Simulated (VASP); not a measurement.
OSZICAR of a VASP run on CaGa₃₅N₃₆:

**OSZICAR**
```
       N       E                     dE             d eps       ncg     rms          rms(c)
DAV:   1    -0.529996184132E+03   -0.53000E+03   -0.22224E+01   378   0.123E+01    0.976E+00
DAV:   2    -0.530146520543E+03   -0.15034E+00   -0.10091E+00   462   0.245E+00    0.643E+00
DAV:   3    -0.530175968932E+03   -0.29448E-01   -0.25338E-01   417   0.110E+00    0.412E+00
DAV:   4    -0.530119786402E+03    0.56183E-01   -0.46839E-01   531   0.176E+00    0.257E+00
DAV:   5    -0.530108797109E+03    0.10989E-01   -0.89345E-02   459   0.122E+00    0.146E+00
DAV:   6    -0.530142289151E+03   -0.33492E-01   -0.39639E-01   522   0.114E+00    0.160E+00
DAV:   7    -0.530088399258E+03    0.53890E-01   -0.17436E-01   549   0.161E+00    0.463E-01
DAV:   8    -0.530150948123E+03   -0.62549E-01   -0.24626E-01   408   0.627E-01    0.151E+00
DAV:   9    -0.530091413912E+03    0.59534E-01   -0.36695E-01   540   0.173E+00    0.794E-01
DAV:  10    -0.530130966300E+03   -0.39552E-01   -0.78562E-02   453   0.720E-01    0.106E+00
DAV:  11    -0.530120452034E+03    0.10514E-01   -0.39416E-01   504   0.145E+00    0.124E+00
DAV:  12    -0.530101912672E+03    0.18539E-01   -0.84201E-02   585   0.122E+00    0.414E-01
DAV:  13    -0.530141590542E+03   -0.39678E-01   -0.26655E-01   450   0.812E-01    0.129E+00
DAV:  14    -0.530094360443E+03    0.47230E-01   -0.17289E-01   567   0.146E+00    0.272E-01
DAV:  15    -0.530141167759E+03   -0.46807E-01   -0.13584E-01   417   0.395E-01    0.123E+00
DAV:  16    -0.530103219158E+03    0.37949E-01   -0.29830E-01   531   0.148E+00    0.808E-01
DAV:  17    -0.530122788373E+03   -0.19569E-01   -0.51580E-02   468   0.754E-01    0.821E-01
DAV:  18    -0.530126381245E+03   -0.35929E-02   -0.30018E-01   504   0.116E+00    0.116E+00
DAV:  19    -0.530102677214E+03    0.23704E-01   -0.90283E-02   576   0.118E+00    0.257E-01
DAV:  20    -0.530139551025E+03   -0.36874E-01   -0.18393E-01   414   0.587E-01    0.115E+00
DAV:  21    -0.530101719742E+03    0.37831E-01   -0.16401E-01   558   0.132E+00    0.367E-01
DAV:  22    -0.530135445378E+03   -0.33726E-01   -0.82153E-02   399   0.368E-01    0.102E+00
DAV:  23    -0.530113579318E+03    0.21866E-01   -0.25456E-01   531   0.126E+00    0.816E-01
DAV:  24    -0.530121494720E+03   -0.79154E-02   -0.44223E-02   516   0.763E-01    0.653E-01
DAV:  25    -0.530131009591E+03   -0.95149E-02   -0.22119E-01   531   0.930E-01    0.103E+00
DAV:  26    -0.530110388106E+03    0.20621E-01   -0.84681E-02   567   0.106E+00    0.249E-01
DAV:  27    -0.530140160148E+03   -0.29772E-01   -0.14016E-01   408   0.468E-01    0.101E+00
DAV:  28    -0.530113184184E+03    0.26976E-01   -0.13435E-01   558   0.115E+00    0.385E-01
DAV:  29    -0.530138343312E+03   -0.25159E-01   -0.66493E-02   399   0.356E-01    0.866E-01
DAV:  30    -0.530123577100E+03    0.14766E-01   -0.20310E-01   522   0.105E+00    0.705E-01
DAV:  31    -0.530131467696E+03   -0.78906E-02   -0.42480E-02   516   0.634E-01    0.633E-01
DAV:  32    -0.530135689811E+03   -0.42221E-02   -0.16341E-01   540   0.825E-01    0.813E-01
DAV:  33    -0.530126437163E+03    0.92526E-02   -0.46566E-02   576   0.795E-01    0.315E-01
DAV:  34    -0.530143235293E+03   -0.16798E-01   -0.12250E-01   414   0.484E-01    0.813E-01
DAV:  35    -0.530128193486E+03    0.15042E-01   -0.69098E-02   531   0.865E-01    0.295E-01
DAV:  36    -0.530145518781E+03   -0.17325E-01   -0.71519E-02   417   0.317E-01    0.733E-01
DAV:  37    -0.530132308553E+03    0.13210E-01   -0.98028E-02   531   0.812E-01    0.388E-01
DAV:  38    -0.530144494836E+03   -0.12186E-01   -0.41659E-02   399   0.318E-01    0.623E-01
DAV:  39    -0.530138242254E+03    0.62526E-02   -0.87825E-02   531   0.724E-01    0.455E-01
DAV:  40    -0.530142567739E+03   -0.43255E-02   -0.17013E-02   462   0.375E-01    0.429E-01
DAV:  41    -0.530142712180E+03   -0.14444E-03   -0.81477E-02   513   0.543E-01    0.489E-01
DAV:  42    -0.530141860140E+03    0.85204E-03   -0.18179E-02   495   0.450E-01    0.330E-01
DAV:  43    -0.530145108832E+03   -0.32487E-02   -0.51751E-02   450   0.417E-01    0.450E-01
DAV:  44    -0.530141960940E+03    0.31479E-02   -0.15277E-02   495   0.437E-01    0.194E-01
DAV:  45    -0.530146362980E+03   -0.44020E-02   -0.37629E-02   405   0.265E-01    0.412E-01
DAV:  46    -0.530142709075E+03    0.36539E-02   -0.15807E-02   504   0.417E-01    0.160E-01
DAV:  47    -0.530146587080E+03   -0.38780E-02   -0.21063E-02   417   0.188E-01    0.350E-01
DAV:  48    -0.530143471923E+03    0.31152E-02   -0.16243E-02   540   0.367E-01    0.134E-01
DAV:  49    -0.530146369681E+03   -0.28978E-02   -0.12886E-02   417   0.131E-01    0.296E-01
DAV:  50    -0.530144247589E+03    0.21221E-02   -0.13734E-02   531   0.323E-01
   1 F= -.53014425E+03 E0= -.53014424E+03  d E =-.179781E-04
```

Question: Which electronic solver shows in the log?

Answer: It is blocked Davidson (ALGO = Normal, or the opening steps of other solvers). The INCAR had ALGO = Normal.

Question: Can the final energy be trusted as converged?

Answer: Convergence was not reached. It stopped with EDIFF = 1E-5, NELM = 50 (HSE06 screened hybrid, plane waves, VASP's PBE PAW potentials (set 64)).  The cell is charged, with a uniform compensating background. The supercell is sampled at Γ alone, which is coarse: total energies, pressure and levels can be off, energies of defects by several tenths of an eV.

The cell is a supercell with a defect, built from GaN (wurtzite): Ca_Ga, charge +3. The cell's shape comes from a PBE relaxation. The run is not spin-polarised, so no state with unpaired spins was tried.
